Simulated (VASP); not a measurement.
# Li3Ti (Pm-3m) in VASP: a series of runs, part 2 of 2

VASP 6.6.1.

## Step 3: Relaxation of volume and atoms at fixed shape, PBEsol

This run uses another cell than the first one, of 20.54 Å³/atom.

Contents of INCAR:

```
PREC = Accurate
ENCUT = 600
EDIFF = 1E-7
ISMEAR = 1
SIGMA = 0.05
LREAL = False
LASPH = True
NELM = 100
ALGO = Normal
ISIF = 8
LWAVE = False
LCHARG = False
GGA = PS
IBRION = 2
NSW = 60
EDIFFG = -0.03
```

Contents of KPOINTS:

```
regular mesh
0
Gamma
  10 10 10
```

Contents of POSCAR:

```
Li3Ti
1.0
    4.3475000000      0.0000000000      0.0000000000
    0.0000000000      4.3475000000      0.0000000000
    0.0000000000      0.0000000000      4.3475000000
Ti Li
1 3
Direct
    0.0000000000      0.0000000000      0.0000000000
    0.0000000000      0.5000000000      0.5000000000
    0.5000000000      0.0000000000      0.5000000000
    0.5000000000      0.5000000000      0.0000000000
```

Potentials or basis: VASP PAW PBE potentials, release 64 (Ti_sv, Li_sv).

Run with:

```sh
$ cat potpaw_PBE.64/Ti_sv/POTCAR potpaw_PBE.64/Li_sv/POTCAR > POTCAR
$ mpirun -np 1 vasp_std > vasp.out
```

OUTCAR:

```text
PREC = Accurate
   ENCUT = 600
   EDIFF = 1E-7
   ISMEAR = 1
   LREAL = False
   LASPH = True
   NELM = 100
   ISIF = 8
   GGA = PS
   IBRION = 2
   NSW = 60
   EDIFFG = -0.03

 ion  position               nearest neighbor table
   1  0.000  0.000  0.000-
   2  0.000  0.500  0.500-
   3  0.500  0.000  0.500-
   4  0.500  0.500  0.000-

  LATTYP: Found a simple cubic cell.
 ALAT       =     4.3475000000

  Lattice vectors:

 A1 = (   4.3475000000,   0.0000000000,   0.0000000000)
 A2 = (   0.0000000000,   4.3475000000,   0.0000000000)
 A3 = (   0.0000000000,   0.0000000000,   4.3475000000)

Analysis of symmetry for initial positions (statically):
=====================================================================
 Subroutine PRICEL returns:
 Original cell was already a primitive cell.

 Routine SETGRP: Setting up the symmetry group for a
 simple cubic supercell.

 Subroutine GETGRP returns: Found 48 space group operations
 (whereof 48 operations were pure point group operations)
 out of a pool of 48 trial point group operations.

The static configuration has the point symmetry O_h .

Analysis of symmetry for dynamics (positions and initial velocities):
=====================================================================
 Subroutine PRICEL returns:
 Original cell was already a primitive cell.

 Routine SETGRP: Setting up the symmetry group for a
 simple cubic supercell.

 Subroutine GETGRP returns: Found 48 space group operations
 (whereof 48 operations were pure point group operations)
 out of a pool of 48 trial point group operations.

The dynamic configuration has the point symmetry O_h .

 Subroutine INISYM returns: Found 48 space group operations
 (whereof 48 operations are pure point group operations),
 and found     1 'primitive' translations

----------------------------------------------------------------------------------------

                                     Primitive cell

  volume of cell :      82.1710

  direct lattice vectors                    reciprocal lattice vectors
     4.347500000  0.000000000  0.000000000     0.230017251  0.000000000  0.000000000
     0.000000000  4.347500000  0.000000000     0.000000000  0.230017251  0.000000000
     0.000000000  0.000000000  4.347500000     0.000000000  0.000000000  0.230017251

  length of vectors
     4.347500000  4.347500000  4.347500000     0.230017251  0.230017251  0.230017251

  position of ions in fractional coordinates (direct lattice)
     0.000000000  0.000000000  0.000000000
     0.000000000  0.500000000  0.500000000
     0.500000000  0.000000000  0.500000000
     0.500000000  0.500000000  0.000000000

  ion indices of the primitive-cell ions
   primitive index   ion index
                 1           1
                 2           2
                 3           3
                 4           4

----------------------------------------------------------------------------------------

 KPOINTS: regular mesh

Automatic generation of k-mesh.
 Grid dimensions read from file:
 generate k-points for:   10   10   10

 Generating k-lattice:

  Cartesian coordinates                     Fractional coordinates (reciprocal lattice)
[... 47 lines left out ...]
   ions per type =               1   3
   NGX,Y,Z   is equivalent  to a cutoff of  13.77, 13.77, 13.77 a.u.
   NGXF,Y,Z  is equivalent  to a cutoff of  27.53, 27.53, 27.53 a.u.
 SYSTEM =  unknown system
   PREC   = accura    normal or accurate (medium, high low for compatibility)
   ISTART =      0    job   : 0-new  1-cont  2-samecut
   ICHARG =      2    charge: 1-file 2-atom 10-const
   ISPIN  =      1    spin polarized calculation?
   LNONCOLLINEAR =      F non collinear calculations
   LSORBIT =      F    spin-orbit coupling
   LASPH  =      T    aspherical Exc in radial PAW
   ENCUT  =  600.0 eV  44.10 Ry    6.64 a.u.   8.68  8.68  8.68*2*pi/ulx,y,z
   NELM   =    100;   NELMIN=  2; NELMDL= -5     # of ELM steps
   EDIFF  = 0.1E-06   stopping-criterion for ELM
   LREAL  =      F    real-space projection
   EDIFFG = -.3E-01   stopping-criterion for IOM
   NSW    =     60    number of steps for IOM
   IBRION =      2    ionic relax: 0-MD 1-quasi-New 2-CG
   NFREE  =      1    steps in history (QN), initial steepest desc. (CG)
   ISIF   =      8    stress and relaxation
   ISYM   =      2    0-nonsym 1-usesym 2-fastsym
   POTIM  = 0.5000    time-step for ionic-motion
   TEBEG  =    0.0;   TEEND  =   0.0 temperature during run
   PSTRESS=    0.0 pullay stress
   NELECT =      21.0000    total number of electrons
   NUPDOWN=      -1.0000    fix difference up-down
   EMIN   =  10.00;   EMAX   =-10.00  energy-range for DOS
   EFERMI =   0.00;   METHOD = LEGACY
   ISMEAR =     1;   SIGMA  =   0.05  broadening in eV -4-tet -1-fermi 0-gaus
   EFERMI_NEDOS =   21; number of points for ismear=-14 and -15
   IALGO  =     38    algorithm
   IMIX   =      4    mixing-type and parameters
     AMIX     =   0.40;   BMIX     =  1.00
     AMIX_MAG =   1.60;   BMIX_MAG =  1.00
  volume/ion in A,a.u.               =      20.54       138.63
  Fermi-wavevector in a.u.,A,eV,Ry     =   1.038903  1.963242 14.685033  1.079319
  Thomas-Fermi vector in A             =   2.173409
   LORBIT       =      0    0 simple, 1 ext, 2 COOP (PROOUT), +10 PAW based schemes
   GGA     = PS    functional components
   LHFCALC =     F    Hartree Fock is set to
   AEXX    =    0.0000 exact exchange contribution
   IVDW    =     0    specifies the selected vdW correction
   LEPSILON=     F    determine dielectric tensor
   LRPA    =     F    only Hartree local field effects (RPA)
 conjugate gradient relaxation of ions
 non-spin polarized calculation
 Methfessel and Paxton  Order N= 1 SIGMA  =   0.05
  energy-cutoff  :      600.00
  volume of cell :       82.17
 maximum number of plane-waves:      2800
 NGX is ok and might be reduce to    36
   NGX = 17   NGY = 17   NGZ = 17

--------------------------------------- Ionic step        1  -------------------------------------------

 number of electron      20.9999979 magnetization

 Free energy of the ion-electron system (eV)
  ---------------------------------------------------
  ext. energy  EPLUGINS =         0.00000000
  ---------------------------------------------------
  free energy    TOTEN  =       -11.84278661 eV

  energy without entropy =      -11.84386828  energy(sigma->0) =      -11.84314717

------------------------ aborting loop because EDIFF is reached ----------------------------------------

  FORCE on cell =-STRESS in cart. coord.  units (eV):
  Direction    XX          YY          ZZ          XY          YZ          ZX
  --------------------------------------------------------------------------------------
  -------------------------------------------------------------------------------------
  Total       -1.7720758     -1.7720758     -1.7720758      0.0000000     -0.0000000      0.0000000
  in kB      -34.5520718    -34.5520718    -34.5520718      0.0000000     -0.0000000      0.0000000
  external PRESSURE =     -34.5520718 kB  Pullay stress =       0.0000000 kB
[... 25 lines left out ...]
--------------------------------------- Ionic step        2  -------------------------------------------

 number of electron      20.9999984 magnetization

 E-fermi :   2.0463     XC(G=0):  -8.2539

 val. band max:        2.0396577489   @ k =   0.4000   0.3000   0.2000
 cond. band min:       2.0686832976   @ k =   0.5000   0.2000   0.2000
 fundamental gap:      0.0290255487
 Fermi energy:         2.0463085832

 k-point     1 :       0.0000    0.0000    0.0000
  band No.  band energies     occupation
      1     -55.1963      2.00000
      2     -42.9239      2.00000
      3     -42.8998      2.00000
      4     -42.8998      2.00000
      5     -31.5247      2.00000
      6     -31.5247      2.00000
      7     -31.5247      2.00000
      8      -1.9763      2.00000
      9       1.9035      2.00041
     10       1.9035      2.00041
     11       2.8501     -0.00000
     12       2.8501     -0.00000
     13       2.8501     -0.00000
     14       3.9955      0.00000
[... 466 lines left out ...]
--------------------------------------- Ionic step        4  -------------------------------------------

 number of electron      21.0000022 magnetization

 Free energy of the ion-electron system (eV)
  ---------------------------------------------------
  ext. energy  EPLUGINS =         0.00000000
  ---------------------------------------------------
  free energy    TOTEN  =       -11.98974123 eV

  energy without entropy =      -11.99101744  energy(sigma->0) =      -11.99016663

 E-fermi :   2.4844     XC(G=0):  -8.5609

 val. band max:        2.4757007689   @ k =   0.4000   0.3000   0.2000
 cond. band min:       2.5107396653   @ k =   0.5000   0.2000   0.2000
 fundamental gap:      0.0350388964
 Fermi energy:         2.4843967465

 k-point     1 :       0.0000    0.0000    0.0000
  band No.  band energies     occupation
      1     -54.6466      2.00000
      2     -42.3053      2.00000
      3     -42.2705      2.00000
      4     -42.2705      2.00000
      5     -30.9769      2.00000
      6     -30.9769      2.00000
      7     -30.9769      2.00000
      8      -1.6729      2.00000
      9       2.3222      2.00004
     10       2.3222      2.00004
     11       3.3926     -0.00000
     12       3.3926     -0.00000
     13       3.3926     -0.00000
     14       4.5480      0.00000
[... 422 lines left out ...]
  FREE ENERGIE OF THE ION-ELECTRON SYSTEM (eV)
  ---------------------------------------------------
  free  energy   TOTEN  =       -11.9897412281 eV

  energy  without entropy=      -11.9910174400  energy(sigma->0) =      -11.99016663

 reached required accuracy - stopping structural energy minimisation
```

OSZICAR:

```text
N       E                     dE             d eps       ncg     rms          rms(c)
DAV:   1     0.152398692759E+03    0.15240E+03   -0.10833E+04  1568   0.163E+03
DAV:   2     0.631059161629E+01   -0.14609E+03   -0.14512E+03  1622   0.421E+02
DAV:   3    -0.136235463068E+02   -0.19934E+02   -0.19699E+02  3046   0.106E+02
[... 54 lines left out ...]
DAV:   7    -0.119897369379E+02   -0.78785E-04   -0.48835E-04  2322   0.102E-01    0.113E-02
DAV:   8    -0.119897411044E+02   -0.41665E-05   -0.45315E-05  2344   0.380E-02    0.102E-02
DAV:   9    -0.119897420491E+02   -0.94475E-06   -0.22815E-05  2132   0.286E-02    0.122E-02
DAV:  10    -0.119897412586E+02    0.79054E-06   -0.64549E-06  2062   0.163E-02    0.239E-03
DAV:  11    -0.119897412281E+02    0.30459E-07   -0.24570E-07  1512   0.294E-03
   4 F= -.11989741E+02 E0= -.11990167E+02  d E =-.146955E+00
```

CONTCAR:

```text
Li3Ti
   1.00000000000000
     4.1225600126155140    0.0000000000000000    0.0000000000000000
     0.0000000000000000    4.1225600126155140    0.0000000000000000
     0.0000000000000000    0.0000000000000000    4.1225600126155140
  Ti              Li
     1     3
Direct
     0.0000000000000000    0.0000000000000000    0.0000000000000000
     0.0000000000000000    0.5000000000000000    0.5000000000000000
     0.5000000000000000    0.0000000000000000    0.5000000000000000
     0.5000000000000000    0.5000000000000000    0.0000000000000000

  0.00000000E+00  0.00000000E+00  0.00000000E+00
  0.00000000E+00  0.00000000E+00  0.00000000E+00
  0.00000000E+00  0.00000000E+00  0.00000000E+00
  0.00000000E+00  0.00000000E+00  0.00000000E+00
```

Run time: 4 min. Hardware: 1 thread of Intel Xeon 6975P-C, shared host; peak memory 0.27 GiB.

Results:

```
Free energy                           : -11.9897 eV
Relaxed volume                        : 17.52 Å³/atom
Relaxed cell                          : a = 4.123 Å, b = 4.123 Å, c = 4.123 Å, α = 90.00°, β = 90.00°, γ = 90.00°
Space group after relaxing (to 0.1 Å) : Pm-3m (No. 221)
Energy gained by relaxing             : 36.7 meV/atom
Ionic steps                           : 4
Pressure after relaxing               : 0.0 GPa
Band gap on the k mesh                : zero (an odd number of electrons rules out a gap without spin polarisation)
```

Step by step:
| step | energy change (eV) | largest force (eV/Å) | pressure (GPa) | volume (Å³) |
| --- | --- | --- | --- | --- |
| 1 | 0.0000 | 0.0000 | -3.46 | 82.17 |
| 2 | -0.0938 | 0.0000 | -2.31 | 77.01 |
| 3 | -0.1455 | 0.0000 | -0.44 | 71.26 |
| 4 | -0.1470 | 0.0000 | 0.05 | 70.06 |

Final structure:
```cif
data_structure
_symmetry_space_group_name_H-M 'P 1'
_symmetry_Int_Tables_number 1
_cell_length_a 4.1226
_cell_length_b 4.1226
_cell_length_c 4.1226
_cell_angle_alpha 90.000
_cell_angle_beta 90.000
_cell_angle_gamma 90.000
_cell_volume 70.06
loop_
_atom_site_label
_atom_site_type_symbol
_atom_site_fract_x
_atom_site_fract_y
_atom_site_fract_z
_atom_site_occupancy
Ti1 Ti 0.00000 0.00000 0.00000 1
Li1 Li 0.00000 0.50000 0.50000 1
Li2 Li 0.50000 0.00000 0.50000 1
Li3 Li 0.50000 0.50000 0.00000 1
```

Levels at points of the mesh, in eV from the Fermi level:
```csv
k point,band 8,band 9,band 10,band 11,band 12,band 13,band 14
"(0.00, 0.00, 0.00)",-4.16,-0.16,-0.16,0.91,0.91,0.91,2.06
"(0.50, 0.00, 0.00)",-2.87,-1.82,-0.26,0.14,0.14,0.96,1.24
"(0.50, 0.50, 0.00)",-1.71,-1.35,-0.25,-0.25,0.37,0.37,1.23
"(0.50, 0.50, 0.50)",-0.18,-0.18,-0.18,0.25,0.25,0.25,0.32
```

Caveat: the cutoff is under 1.25 times the usual one of these potentials, so pressure, stress and relaxed cells hold a basis-set (Pulay) error; the PAW data sets were made with another functional, which shifts forces and pressure a little.
